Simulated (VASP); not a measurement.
Level of theory: PBE GGA, VASP's PBE PAW potentials (set 64) (plane waves; VASP 6.6.1).

VASP ran on this input.

### INCAR
```
LOPTICS  =  .FALSE.
NELM  =  1
GGA  =  PE   # PBE
PREC  =  Normal
SYSTEM  =  Li
NBANDS  =  603
LREAL  =  .FALSE.
ALGO  =  Exact
LASPH  =  .TRUE.
ISMEAR  =  -1   # Fermi-Dirac
LCHARG  =  .FALSE.
LWAVE  =  .TRUE.
EDIFF  =  1E-8   # SCF stop (eV)
SIGMA  =  0.1   # width (eV)
ENCUT  =  500   # plane-wave cut-off (eV)
```

**KPOINTS**
```
Automatic mesh
0
gamma
8 8 8
```

POSCAR:
```
Li
1
   -1.7903450000     1.7903450000     1.7903450000
    1.7903450000    -1.7903450000     1.7903450000
    1.7903450000     1.7903450000    -1.7903450000
Li
1
Direct
  0.0000000000   0.0000000000   0.0000000000
```

POTCAR, in this order: Li_sv_GW (PBE.64 set). Program: vasp_std. Read from the step before: WAVECAR.

Output

### OUTCAR
```
 ion  position               nearest neighbor table
   1  0.000  0.000  0.000-
  LATTYP: Found a body centered cubic cell.
 ALAT       =     3.5806900000
 Subroutine PRICEL returns:
 Original cell was already a primitive cell.
 Subroutine GETGRP returns: Found 48 space group operations
The static configuration has the point symmetry O_h .
The dynamic configuration has the point symmetry O_h .
 Subroutine INISYM returns: Found 48 space group operations
 Subroutine IBZKPT returns following result:
 Found     29 irreducible k-points:

 Following reciprocal coordinates:
            Coordinates               Weight
  0.000000  0.000000  0.000000      1.000000
  0.125000  0.000000  0.000000     12.000000
  0.250000  0.000000  0.000000     12.000000
  0.375000  0.000000  0.000000     12.000000
  0.500000  0.000000  0.000000      6.000000
  0.125000  0.125000  0.000000     24.000000
  0.250000  0.125000  0.000000     48.000000
  0.375000  0.125000  0.000000     48.000000
  0.250000  0.250000  0.000000     24.000000
  0.375000  0.250000  0.000000     24.000000
  0.125000  0.125000  0.125000      8.000000
  0.250000  0.125000  0.125000     24.000000
  0.375000  0.125000  0.125000     12.000000
 -0.125000  0.125000  0.125000      6.000000
  0.250000  0.250000  0.125000     24.000000
 -0.250000  0.250000  0.125000     24.000000
 -0.375000  0.375000  0.125000     24.000000
 -0.250000  0.375000  0.125000     24.000000
  0.500000  0.500000  0.125000     12.000000
 -0.375000  0.500000  0.125000     48.000000
 -0.375000 -0.375000  0.125000      8.000000
  0.250000  0.250000  0.250000      2.000000
 -0.250000  0.250000  0.250000      6.000000
 -0.375000  0.375000  0.250000     24.000000
  0.500000  0.500000  0.250000     12.000000
...
```

### OSZICAR
```
       N       E                     dE             d eps       ncg     rms          rms(c)
DIA:   1    -0.367511497566E+01   -0.36751E+01    0.00000E+00     0   0.000E+00
   1 F= -.36751150E+01 E0= -.36641925E+01  d E =-.218450E-01
```

### OUTCAR
```
 val. band max:       -0.1354915311   @ k =   0.2500   0.2500   0.0000

 cond. band min:       0.0031381561   @ k =   0.3750   0.1250   0.0000



 k-point     1 :       0.0000    0.0000    0.0000
  band No.  band energies     occupation
      1     -46.8304      2.00000
      2      -3.4989      2.00000
      3      13.2548      0.00000
      4      13.2550      0.00000
      5      13.2552      0.00000
      6      17.7916      0.00000
      7      17.7916      0.00000
      8      17.7918      0.00000
      9      18.7124      0.00000
     10      18.7124      0.00000
     11      19.0304      0.00000
     12      19.0304      0.00000
     13      19.0304      0.00000
     14      27.9829      0.00000
     15      39.0320      0.00000
     16      39.0321      0.00000
     17      39.0321      0.00000
     18      40.4987      0.00000
     19      40.4987      0.00000
     20      46.3849      0.00000
     21      56.4525      0.00000
     22      56.4526      0.00000
     23      56.4527      0.00000
     24      61.3054      0.00000
     25      61.3056      0.00000
     26      61.3059      0.00000
     27      63.2263      0.00000
     28      64.0943      0.00000
     29      64.0943      0.00000
     30      64.9667      0.00000
     31      64.9667      0.00000
     32      64.9668      0.00000
     33      65.0992      0.00000
     34      65.0993      0.00000
     35      65.0994      0.00000
     36      65.3698      0.00000
     37      65.3699      0.00000
     38      65.3699      0.00000
     39      65.4394      0.00000
     40      65.4395      0.00000
     41      65.4396      0.00000
     42      65.6268      0.00000
     43      65.6268      0.00000
     44      78.8753      0.00000
     45      85.3969      0.00000
     46      85.3970      0.00000
     47      85.3971      0.00000
     48      87.0430      0.00000
     49      87.0431      0.00000
     50      87.0433      0.00000
     51      87.4054      0.00000
     52      87.4054      0.00000
...
```

This step diagonalises the Hamiltonian once, starting from the orbitals of the step before, to supply many empty bands. It runs no self-consistency cycle of its own, so its total energy is only as good as the density it starts from. Li is a metal: the space between the printed valence and conduction band edges comes from the finite k-mesh and is no band gap.

The compound is Li in the bcc structure. This cell is one point of a volume scan, at 1.08 of the reference volume.
